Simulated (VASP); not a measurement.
These are LDA (Ceperley-Alder, Perdew-Zunger), VASP's LDA PAW potentials (set 64) (plane waves; VASP) values and carry that method's errors.

VASP input:

File KPOINTS:
```
Automatic mesh
0
Gamma
10 10 10
0 0 0
```

**INCAR**
```
ALGO=Normal
EDIFF=1E-6
EDIFFG=-0.01
ENCUT=520
IBRION=2
ISIF=3
ISMEAR=1
LASPH=.True.
LCHARG=.False.
LMAXMIX=6
LREAL=.False.
LWAVE=.False.
NELM=100
NSW=60
PREC=Accurate
SIGMA=0.1
SYSTEM=LiHg
```

File POSCAR:
```
LiHg
1
    3.1956434276    -0.0000000000     0.0000000000
    0.0000000000     3.1956434276     0.0000000000
    0.0000000000    -0.0000000000     3.1956434276
Li Hg
1 1
Direct
  0.5000000000   0.5000000000   0.5000000000
  0.0000000000   0.0000000000   0.0000000000
```

POTCAR, in this order: Li_sv Hg (LDA.64 set). Program: vasp_std.

The run wrote:

**OUTCAR**
```
 ion  position               nearest neighbor table
   1  0.500  0.500  0.500-   2 2.77   2 2.77   2 2.77   2 2.77   2 2.77   2 2.77   2 2.77   2 2.77
  LATTYP: Found a simple cubic cell.
 ALAT       =     3.1956434276
 Subroutine PRICEL returns:
 Original cell was already a primitive cell.
 Subroutine GETGRP returns: Found 48 space group operations
The static configuration has the point symmetry O_h .
The dynamic configuration has the point symmetry O_h .
 Subroutine INISYM returns: Found 48 space group operations
 Subroutine IBZKPT returns following result:
 Found     56 irreducible k-points:

 Following reciprocal coordinates:
            Coordinates               Weight
  0.000000  0.000000  0.000000      1.000000
  0.100000  0.000000  0.000000      6.000000
  0.200000  0.000000  0.000000      6.000000
  0.300000  0.000000  0.000000      6.000000
  0.400000  0.000000  0.000000      6.000000
  0.500000  0.000000  0.000000      3.000000
  0.100000  0.100000  0.000000     12.000000
  0.200000  0.100000  0.000000     24.000000
  0.300000  0.100000  0.000000     24.000000
  0.400000  0.100000  0.000000     24.000000
  0.500000  0.100000  0.000000     12.000000
  0.200000  0.200000  0.000000     12.000000
  0.300000  0.200000  0.000000     24.000000
  0.400000  0.200000  0.000000     24.000000
  0.500000  0.200000  0.000000     12.000000
  0.300000  0.300000  0.000000     12.000000
  0.400000  0.300000  0.000000     24.000000
  0.500000  0.300000  0.000000     12.000000
  0.400000  0.400000  0.000000     12.000000
  0.500000  0.400000  0.000000     12.000000
  0.500000  0.500000  0.000000      3.000000
  0.100000  0.100000  0.100000      8.000000
  0.200000  0.100000  0.100000     24.000000
  0.300000  0.100000  0.100000     24.000000
  0.400000  0.100000  0.100000     24.000000
...
```

OSZICAR:
```
       N       E                     dE             d eps       ncg     rms          rms(c)
DAV:   1     0.913441721010E+02    0.91344E+02   -0.76960E+03  1264   0.137E+03
DAV:   2     0.317470845589E+00   -0.91027E+02   -0.84766E+02  1280   0.312E+02
DAV:   3    -0.429819854721E+01   -0.46157E+01   -0.45824E+01  2272   0.595E+01
DAV:   4    -0.436988707304E+01   -0.71689E-01   -0.71649E-01  1396   0.634E+00
DAV:   5    -0.437070230817E+01   -0.81524E-03   -0.81520E-03  1697   0.524E-01    0.393E+00
DAV:   6    -0.401536626827E+01    0.35534E+00   -0.98608E-01  1385   0.127E+01    0.274E+00
DAV:   7    -0.399239569241E+01    0.22971E-01   -0.56933E-02  1415   0.211E+00    0.156E+00
DAV:   8    -0.398532331031E+01    0.70724E-02   -0.66258E-03  1442   0.105E+00    0.797E-02
DAV:   9    -0.398527592626E+01    0.47384E-04   -0.20878E-04  1423   0.181E-01    0.268E-02
DAV:  10    -0.398526440230E+01    0.11524E-04   -0.20130E-05  1415   0.531E-02    0.959E-03
DAV:  11    -0.398526418424E+01    0.21806E-06   -0.15904E-06   948   0.138E-02
   1 F= -.39852642E+01 E0= -.39849861E+01  d E =-.398526E+01
```

**OUTCAR**
```
------------------------ aborting loop because EDIFF is reached ----------------------------------------
  FORCE on cell =-STRESS in cart. coord.  units (eV):
  Direction    XX          YY          ZZ          XY          YZ          ZX
  --------------------------------------------------------------------------------------
  Total        0.0082867      0.0082867      0.0082867      0.0000000      0.0000000      0.0000000
  in kB        0.4068327      0.4068327      0.4068327      0.0000000      0.0000000      0.0000000
  external PRESSURE =       0.4068327 kB  Pullay stress =       0.0000000 kB
  volume of cell :       32.63
      direct lattice vectors                 reciprocal lattice vectors
     3.195643428  0.000000000  0.000000000     0.312926027  0.000000000  0.000000000
     0.000000000  3.195643428  0.000000000     0.000000000  0.312926027  0.000000000
     0.000000000  0.000000000  3.195643428     0.000000000  0.000000000  0.312926027
  FREE ENERGIE OF THE ION-ELECTRON SYSTEM (eV)
  ---------------------------------------------------
  free  energy   TOTEN  =        -3.9852641842 eV

  energy  without entropy=       -3.9844299798  energy(sigma->0) =       -3.98498612

 reached required accuracy - stopping structural energy minimisation
```
(Selected blocks of OUTCAR.)

The structure comes from a computed database's LiHg entry (Pm-3m); how it stands against other phases isn't given here. It was relaxed first, which changed the volume by -9 %. The start is the result of an earlier pass. The electron count is odd and the run is not spin-polarised, which forces a metal.
